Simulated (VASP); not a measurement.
Input:

```yaml
crystal:
  lattice:
    - [4.85822, 0.00000, 0.00000]
    - [3.23882, 3.62111, 0.00000]
    - [0.00000, 0.00000, 25.82262]
  atoms:
    - { symbol: Pt, position: [0.34601, 0.34601, 0.31872] }
    - { symbol: Pt, position: [0.65159, 0.65159, 0.34284] }
    - { symbol: Pt, position: [0.95820, 0.95820, 0.37658] }
    - { symbol: Pt, position: [0.24857, 0.24857, 0.41591] }
    - { symbol: Pt, position: [0.54726, 0.54726, 0.44778] }
    - { symbol: Pt, position: [0.84985, 0.84985, 0.48322] }
    - { symbol: Pt, position: [0.15015, 0.15015, 0.51678] }
    - { symbol: Pt, position: [0.45274, 0.45274, 0.55222] }
    - { symbol: Pt, position: [0.75143, 0.75143, 0.58409] }
    - { symbol: Pt, position: [0.04180, 0.04180, 0.62342] }
    - { symbol: Pt, position: [0.34841, 0.34841, 0.65716] }
    - { symbol: Pt, position: [0.65399, 0.65399, 0.68128] }
```

Level of theory: PBE GGA, VASP's PBE PAW potentials (set 64) (plane waves; VASP 6.6.1). Numerical set-up: PREC = Normal, 400 eV cut-off, 8×8×1 Γ-centred mesh, first-order Methfessel-Paxton smearing of 0.10 eV, potentials Pt.

Unless said otherwise, spin-orbit coupling is left out, though it shifts the bands of the heavy elements here.

Q: Estimate the energy per atom (σ→0), band gap (on the k-mesh) with the smallest direct gap where there is one.

A: 
The band gap (on the k-mesh) is none (metal, semimetal or under 0.01 eV). The energy per atom (σ→0) is -5.751 eV/atom.

Total energies compare only between runs with the same potentials, cut-off and functional.

The cell is a thin slab with vacuum, built from Pt (fcc): (210) face.
